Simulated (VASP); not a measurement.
VASP runs on BeSe (zinc blende) share one base input (PBE GGA, plane waves, VASP's PBE PAW potentials (set 64)) and change the settings named in each case.

File KPOINTS:
```
Automatic mesh
0
Gamma
8 8 8
0 0 0
```

**INCAR**
```
# general
SYSTEM   =  BeSe
PREC     =  Accurate
ENCUT    =  400   # plane-wave cut-off (eV)
LREAL    =  F   # projection in real space or not
LASPH    =  T   # aspherical one-centre terms

# electronic loop
EDIFF    =  1E-6   # SCF stop (eV)
NELM     =  100   # most electronic steps
ALGO     =  Normal   # blocked Davidson
LMAXMIX  =  4

# smearing
ISMEAR   =  0
SIGMA    =  0.05

# functional
GGA      =  PE   # PBE

# ions
ISIF     =  2   # forces and stress, cell fixed

# output
LWAVE    =  F
LCHARG   =  F
```

### POSCAR
```
BeSe
5.24280
  0.0000000000   0.5000000000   0.5000000000
  0.5000000000   0.0000000000   0.5000000000
  0.5000000000   0.5000000000   0.0000000000
Be Se
1 1
direct
  0.0000000000   0.0000000000   0.0000000000
  0.2500000000   0.2500000000   0.2500000000
```

POTCAR, in this order: Be Se (PBE.64 set). Program: vasp_std.

```tsv
change	E(σ→0) (eV/atom)	pressure (GPa)	plane waves
base run	-4.4244	-2.48	666
PREC = Low	-4.4243	-2.48	666
PREC = Normal	-4.4244	-2.48	666
PREC = Single	-4.4244	-2.49	666
ADDGRID = .TRUE.	-4.4244	-2.48	666
LASPH = .FALSE.	-4.4236	-2.47	666
LREAL = Auto	-4.4247	-2.54	666
```

The compound is BeSe in the zinc blende structure. The cell was not relaxed at this level.
